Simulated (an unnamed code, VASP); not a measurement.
# C (C strained to the junction's net): VASP beside the unnamed code, part 2 of 2

Wanted: the spread between two codes on one cell, functional and k mesh. Of the first pair: The structure shown is the start of the unnamed-code relaxation below; VASP solves that cell, so the two are compared at the walk's first step.

VASP 6.6.1 and the unnamed code.

So far: Starting point; the unnamed code: relaxation, PBE with D3(BJ); VASP: single point, PBE with D3(BJ), start cell, pair 1.

**3. VASP: single point, PBE with D3(BJ), start cell, pair 1 (continued)**

Level of this step: PBE with D3(BJ); plane waves and PAW (C) (VASP).

Numbers of over 12 decimals in the logs are rounded to 6 here.

From OUTCAR (step 3):

```text
ion  position               nearest neighbor table
   1  0.000  0.000  0.000-   6 1.54   6 1.54   6 1.54   2 1.55
   2  0.000  0.000  0.250-   3 1.54   3 1.54   3 1.54   1 1.55
   3  0.333  0.667  0.333-   2 1.54   2 1.54   2 1.54   4 1.55
   4  0.333  0.667  0.583-   5 1.54   5 1.54   5 1.54   3 1.55
   5  0.667  0.333  0.667-   4 1.54   4 1.54   4 1.54   6 1.55
   6  0.667  0.333  0.917-   1 1.54   1 1.54   1 1.54   5 1.55

  LATTYP: Found a hexagonal cell.
 ALAT       =     2.5100000000
 C/A-ratio  =     2.4733318725

 Subroutine GETGRP returns: Found 12 space group operations
 (whereof  6 operations were pure point group operations)

The static configuration has the point symmetry C_3v.
 The point group associated with its full space group is D_3d.

 Found    165 irreducible k-points:

   k-points           NKPTS =    165   k-points in BZ     NKDIM =    165   number of bands    NBANDS=     18

   dimension x,y,z NGX =    20 NGY =   20 NGZ =   48
   dimension x,y,z NGXF=    40 NGYF=   40 NGZF=   96

   ENCUT  =  520.0 eV  38.22 Ry    6.18 a.u.   4.67  4.67 11.54*2*pi/ulx,y,z

   NELECT =      24.0000    total number of electrons

 k-points in reciprocal lattice and weights: Automatic mesh
   0.00000000  0.00000000  0.00000000       0.001
   0.05555556  0.00000000  0.00000000       0.004
   0.11111111  0.00000000  0.00000000       0.004
   0.16666667 -0.00000000  0.00000000       0.004
   0.22222222  0.00000000  0.00000000       0.004
   0.27777778 -0.00000000  0.00000000       0.004
   0.33333333  0.00000000  0.00000000       0.004
   0.38888889 -0.00000000  0.00000000       0.004
   0.44444444  0.00000000  0.00000000       0.004
[...]
-0.27777778 -0.38888889  0.40000000       0.007
   0.33333333  0.33333333  0.40000000       0.002

 average (electrostatic) potential at core
       1 -45.3141       2 -45.3141       3 -45.3141       4 -45.3141       5 -45.3142
       6 -45.3142

 E-fermi :  11.8815

 k-point     1 :       0.0000    0.0000    0.0000
  band No.  band energies     occupation
    ...
      8       7.5464      2.00000
      9       7.5464      2.00000
     10       9.7933      2.00000
     11       9.8000      2.00000
     12       9.8000      2.00000
     13      15.1982      0.00000
     14      15.4995      0.00000
     15      15.4995      0.00000
     16      18.1350      0.00000
     17      18.1374      0.00000
    ...

 k-point     2 :       0.0556    0.0000    0.0000
  band No.  band energies     occupation
    ...
      8       7.5219      2.00000
      9       7.7417      2.00000
     10       9.3158      2.00000
     11       9.5776      2.00000
     12       9.7040      2.00000
     13      15.3243      0.00000
     14      15.7680      0.00000
     15      15.7748      0.00000
     16      17.6785      0.00000
     17      17.9928      0.00000
    ...

 k-point     3 :       0.1111    0.0000    0.0000
  band No.  band energies     occupation
    ...
      8       6.8735      2.00000
      9       7.6668      2.00000
     10       8.1377      2.00000
     11       9.0286      2.00000
     12       9.4440      2.00000
     13      15.5357      0.00000
     14      16.4692      0.00000
     15      16.4709      0.00000
     16      17.0609      0.00000
     17      18.2853      0.00000
    ...

 Edisp (eV)   -1.15319

  Total       0.60909     0.60909    -1.73794     0.00000     0.00000     0.00000
  in kB      28.81093    28.81094   -82.20759     0.00000     0.00000     0.00000
  external pressure =       -8.20 kB  Pullay stress =        0.00 kB

  energy-cutoff  :      520.00
  volume of cell :       33.87
      direct lattice vectors                 reciprocal lattice vectors
     2.510000000  0.000000000  0.000000000     0.398406375  0.230020003  0.000000000
    -1.255000000  2.173724000  0.000000000     0.000000000  0.460040005  0.000000000
     0.000000000  0.000000000  6.208063000     0.000000000  0.000000000  0.161080840

 POSITION                                       TOTAL-FORCE (eV/Angst)
 -----------------------------------------------------------------------------------
      0.00000      0.00000      0.00000         0.000000      0.000000      0.033054
      0.00000      0.00000      1.55202        -0.000000      0.000000     -0.033054
      0.00000      1.44915      2.06935         0.000000     -0.000000      0.033054
      0.00000      1.44915      3.62137        -0.000000     -0.000000     -0.033054
      1.25500      0.72458      4.13871         0.000000      0.000000      0.033054
      1.25500      0.72458      5.69072        -0.000000      0.000000     -0.033054
 -----------------------------------------------------------------------------------
    total drift:                               -0.000000     -0.000000      0.000250

  FREE ENERGIE OF THE ION-ELECTRON SYSTEM (eV)
  ---------------------------------------------------
  free  energy   TOTEN  =       -55.6976632148 eV

  energy  without entropy=      -55.6976632148  energy(sigma->0) =      -55.69766321

 total charge
# of ion       s       p       d       tot
------------------------------------------
    1        0.830   1.753   0.000   2.583
    2        0.830   1.753   0.000   2.583
    3        0.830   1.753   0.000   2.583
    4        0.830   1.753   0.000   2.583
    5        0.830   1.753   0.000   2.583
    6        0.830   1.753   0.000   2.583
--------------------------------------------------
tot          4.980  10.517   0.000  15.497

[... 3 further parts left out ...]
```

The run ends at a pressure of -0.82 GPa, with forces up to 0.033 eV/Å.

**4. Comparison**

Known differences besides the potentials themselves: the cutoff is 420 eV in the unnamed code and 520 eV in VASP. Total energies have different zeros and are not compared.

The largest component of a force difference here is 3 meV/Å.

**5. The unnamed code: relaxation, PBE with D3(BJ)**

This run makes the geometry at which the two programs are then compared. The cell compared in this pair holds 33.62 Å³, against 33.87 Å³ for the pair before.

The structure compared here is the end of the unnamed-code relaxation.

This is the run of step 2 again, met here at its other cell.

**6. VASP: single point, PBE with D3(BJ), cell relaxed in part, pair 2**

The same cell, functional, mesh and smearing now go to VASP, with its own data sets.

Input file INCAR:

```
SYSTEM = C
PREC = Accurate
ENCUT = 600
EDIFF = 1E-06
NELM = 120
ISMEAR = -1
SIGMA = 0.1
LREAL = .FALSE.
ALGO = Normal
GGA = PE
IVDW = 12
NBANDS = 18
LORBIT = 11
LWAVE = .FALSE.
LCHARG = .FALSE.
ISIF = 2
LASPH = .TRUE.
GGA_COMPAT = .FALSE.
EFERMI = MIDGAP
KPAR = 2
```

Input file POSCAR:

```
C
1.0
    2.5100000000      0.0000000000      0.0000000000
   -1.2550000000      2.1737237635      0.0000000000
    0.0000000000      0.0000000000      6.1619655603
C
6
Direct
    0.0000000000      0.0000000000      0.0000191902
    0.0000000000      0.0000000000      0.2499808098
    0.3333333333      0.6666666667      0.3333525236
    0.3333333333      0.6666666667      0.5833141431
    0.6666666667      0.3333333333      0.6666858569
    0.6666666667      0.3333333333      0.9166474764
```

Input file KPOINTS:

```
Automatic mesh
0
Gamma
18 18 5
0 0 0
```

PAW data sets: C (PBE family, release 64).

Started as:

```bash
$ mpirun -np 2 vasp_std
```

What it wrote:

```text
[... set-up lines as in an earlier step ...]
 entering main loop
       N       E                     dE             d eps       ncg     rms          rms(c)
DAV:   1     0.626759603606E+02    0.62676E+02   -0.14774E+04  5940   0.148E+03
DAV:   2    -0.529516751768E+02   -0.11563E+03   -0.11173E+03  7578   0.245E+02
DAV:   3    -0.565179874341E+02   -0.35663E+01   -0.35528E+01  8342   0.424E+01
DAV:   4    -0.565403645504E+02   -0.22377E-01   -0.22352E-01  8286   0.349E+00
[...]
DAV:   9    -0.545563715487E+02   -0.96495E-04   -0.29026E-04  8146   0.130E-01    0.281E-02
DAV:  10    -0.545564285090E+02   -0.56960E-04   -0.56055E-05  7562   0.670E-02    0.548E-03
DAV:  11    -0.545564280354E+02    0.47364E-06   -0.35682E-07  7192   0.457E-03
   1 F= -.55718215E+02 E0= -.55718215E+02  d E =-.643714E-10
```

From OUTCAR (step 6):

```text
 Edisp (eV)   -1.16179

  Total       0.55026     0.55026     0.00502     0.00000    -0.00000     0.00000
  in kB      26.22306    26.22306     0.23905     0.00000    -0.00000     0.00000
  external pressure =       17.56 kB  Pullay stress =        0.00 kB

 POSITION                                       TOTAL-FORCE (eV/Angst)
 -----------------------------------------------------------------------------------
      0.00000      0.00000      0.00012         0.000000     -0.000000      0.000727
      0.00000      0.00000      1.54037         0.000000      0.000000     -0.000727
     -0.00000      1.44915      2.05411         0.000000     -0.000000      0.000727
     -0.00000      1.44915      3.59436        -0.000000      0.000000     -0.000727
      1.25500      0.72457      4.10810         0.000000     -0.000000      0.000727
      1.25500      0.72457      5.64835        -0.000000      0.000000     -0.000727
 -----------------------------------------------------------------------------------
    total drift:                               -0.000000      0.000000     -0.000000

  FREE ENERGIE OF THE ION-ELECTRON SYSTEM (eV)
  ---------------------------------------------------
  free  energy   TOTEN  =       -55.7182152254 eV

  energy  without entropy=      -55.7182152254  energy(sigma->0) =      -55.71821523

[... 1 part as in an earlier step ...]

[... 2 further parts left out ...]
[key lines of the parts left out:]
E-fermi :  11.9990
```

The run ends at a pressure of 1.76 GPa, with forces up to 7.3e-4 eV/Å.

**7. Comparison**

What differs besides the data sets and the points named for the pairs above, as far as they apply: the cutoff is 420 eV in the unnamed code and 600 eV in VASP; the unnamed code's pressure holds a Pulay correction, VASP's none. Total energies have different zeros and are not compared.

Compared:

| quantity | unnamed code | VASP | difference |
| --- | --- | --- | --- |
| pressure (GPa) | 1.72 | 1.76 | -0.04 |
| gap on the k mesh (eV) | 4.192 | 4.183 | +0.009 |

A gap on the mesh is an upper bound, since the band edges may lie between its points.

**8. Results**

```yaml
r_m_s_force_difference_single_point_pbe_with_d3_bj_start_cell_pair_1: 1.9 meV/Å
difference_in_gap_on_the_k_mesh_single_point_pbe_with_d3_bj_cell_relaxed_in_part_pair_2: 0.0088 eV
```

The r.m.s. force difference is 1.9 meV/Å (single point, PBE with D3(BJ), start cell, pair 1), within the 12 meV/Å picked in this series as the mark of a large difference. How closely two codes agree says nothing of how well the functional describes the real material.

[Lines on the potential files, build, host, timing and source positions are cut from VASP's logs without a mark.]

[Logs are printed without paths, hosts, clocks, repeated set-up lines and the standing remarks that a program may print on its own settings, such as how far it seeks lower states.]

[Hosts, paths, dates, database ids (printed as entryN), source tags and the programs' standing remarks are cut or masked in the printed files.]

[VASP runs that did not converge can be left out without a line of their own.]
